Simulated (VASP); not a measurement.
Method: revPBE GGA, VASP's PBE PAW potentials (set 64) (plane waves; VASP 6.6.1).

A VASP calculation is set up with these files.

**INCAR**
```
SYSTEM = GdN
PREC = Accurate
ENCUT = 520
EDIFF = 1E-6
NELM = 100
ALGO = Normal
LREAL = .FALSE.
LASPH = .TRUE.
ISMEAR = 1
SIGMA = 0.1
GGA = RE
LMAXMIX = 6
LWAVE = .FALSE.
LCHARG = .FALSE.
IBRION = 2
ISIF = 3
NSW = 60
EDIFFG = -0.01
```

POSCAR:
```
GdN
1
    0.0000000000     2.5038216125     2.5038216125
    2.5038216125     0.0000000000     2.5038216125
    2.5038216125     2.5038216125     0.0000000000
Gd N
1 1
Direct
  0.0000000000   0.0000000000   0.0000000000
  0.5000000000   0.5000000000   0.5000000000
```

**KPOINTS**
```
Automatic mesh
0
Gamma
11 11 11
0 0 0
```

POTCAR, in this order: Gd_3 N (PBE.64 set). Program: vasp_std.

The run wrote:

**OSZICAR**
```
       N       E                     dE             d eps       ncg     rms          rms(c)
DAV:   1     0.469849968704E+02    0.46985E+02   -0.69114E+03  1232   0.118E+03
DAV:   2    -0.149632380472E+02   -0.61948E+02   -0.57844E+02  1743   0.238E+02
DAV:   3    -0.176993311397E+02   -0.27361E+01   -0.26764E+01  1637   0.418E+01
DAV:   4    -0.177365044231E+02   -0.37173E-01   -0.37111E-01  1557   0.462E+00
DAV:   5    -0.177370543123E+02   -0.54989E-03   -0.54976E-03  1617   0.459E-01    0.260E+01
DAV:   6    -0.156272426997E+02    0.21098E+01   -0.18872E+01  1442   0.261E+01    0.239E+01
DAV:   7    -0.154465564932E+02    0.18069E+00   -0.14103E+00  1402   0.782E+00    0.165E+01
DAV:   8    -0.154556377443E+02   -0.90813E-02   -0.12370E-01  1349   0.379E+00    0.584E+00
DAV:   9    -0.154506010621E+02    0.50367E-02   -0.19336E-02  1524   0.110E+00    0.672E-01
DAV:  10    -0.154509957157E+02   -0.39465E-03   -0.68710E-04  1635   0.262E-01    0.438E-01
DAV:  11    -0.154509984768E+02   -0.27611E-05   -0.12760E-04  1563   0.920E-02    0.308E-02
DAV:  12    -0.154510003560E+02   -0.18792E-05   -0.74551E-06  1532   0.273E-02    0.115E-02
DAV:  13    -0.154510002420E+02    0.11403E-06   -0.13843E-06  1016   0.833E-03
   1 F= -.15451000E+02 E0= -.15450989E+02  d E =-.154510E+02
```

**OUTCAR**
```
------------------------ aborting loop because EDIFF is reached ----------------------------------------
  FORCE on cell =-STRESS in cart. coord.  units (eV):
  Direction    XX          YY          ZZ          XY          YZ          ZX
  --------------------------------------------------------------------------------------
  Total       -0.0080331     -0.0080331     -0.0080331      0.0000000      0.0000000     -0.0000000
  in kB       -0.4099694     -0.4099694     -0.4099694      0.0000000      0.0000000     -0.0000000
  external PRESSURE =      -0.4099694 kB  Pullay stress =       0.0000000 kB
  volume of cell :       31.39
      direct lattice vectors                 reciprocal lattice vectors
     0.000000000  2.503821612  2.503821612    -0.199694738  0.199694738  0.199694738
     2.503821612  0.000000000  2.503821612     0.199694738 -0.199694738  0.199694738
     2.503821612  2.503821612  0.000000000     0.199694738  0.199694738 -0.199694738
 POSITION                                       TOTAL-FORCE (eV/Angst)
 -----------------------------------------------------------------------------------
      0.00000      0.00000      0.00000        -0.000000      0.000000      0.000000
      2.50382      2.50382      2.50382         0.000000      0.000000     -0.000000
 -----------------------------------------------------------------------------------
    total drift:                                0.000000      0.000000      0.000000
  FREE ENERGIE OF THE ION-ELECTRON SYSTEM (eV)
  ---------------------------------------------------
  free  energy   TOTEN  =       -15.4510002420 eV

  energy  without entropy=      -15.4509668754  energy(sigma->0) =      -15.45098912

 reached required accuracy - stopping structural energy minimisation
```
(Selected blocks of OUTCAR.)

OUTCAR:
```
 val. band max:        3.9728230014   @ k =   0.0000   0.0000   0.0000

 cond. band min:       4.0625202034   @ k =   0.4545   0.4545   0.0000


 Fermi energy:         4.0058877965

 k-point     1 :       0.0000    0.0000    0.0000
  band No.  band energies     occupation
      1     -15.9411      2.00000
      2     -15.9411      2.00000
      3     -15.9411      2.00000
      4      -8.8844      2.00000
      5       3.9728      1.52717
      6       3.9728      1.52717
      7       3.9728      1.52716
      8       6.9755      0.00000
      9       6.9755      0.00000
     10       6.9755      0.00000
     11       7.5512      0.00000

 k-point     2 :       0.0909    0.0000    0.0000
  band No.  band energies     occupation
      1     -16.0533      2.00000
      2     -15.9485      2.00000
      3     -15.9485      2.00000
      4      -8.7332      2.00000
      5       3.4305      2.00000
      6       3.6825      2.00005
      7       3.6825      2.00005
      8       7.0331      0.00000
      9       7.1842      0.00000
     10       7.1842      0.00000
     11       8.0796      0.00000

 k-point     3 :       0.1818    0.0000    0.0000
  band No.  band energies     occupation
      1     -16.3354      2.00000
      2     -15.9682      2.00000
      3     -15.9682      2.00000
      4      -8.3424      2.00000
      5       2.3672      2.00000
      6       3.0654      2.00000
      7       3.0654      2.00000
      8       7.2098      0.00000
      9       7.7497      0.00000
     10       7.7497      0.00000
     11       9.2085      0.00000

 k-point     4 :       0.2727    0.0000    0.0000
  band No.  band energies     occupation
      1     -16.6712      2.00000
      2     -15.9938      2.00000
      3     -15.9938      2.00000
      4      -7.8518      2.00000
      5       1.3139      2.00000
      6       2.4476      2.00000
      7       2.4476      2.00000
      8       7.6558      0.00000
      9       8.5814      0.00000
...
```

The 4f electrons are frozen in the core of the lanthanide potential, so 4f levels, which can set the real gap, and their magnetism are missing. The printed band edges are those of the k-mesh, which misses the X point, where the conduction band has its minimum. The small gap between them is thus too wide or may not exist at all, and it is narrower than the smearing, which partly empties the top of the valence band.

The compound is GdN in the rock salt structure. It was relaxed first. The start is the result of an earlier pass.
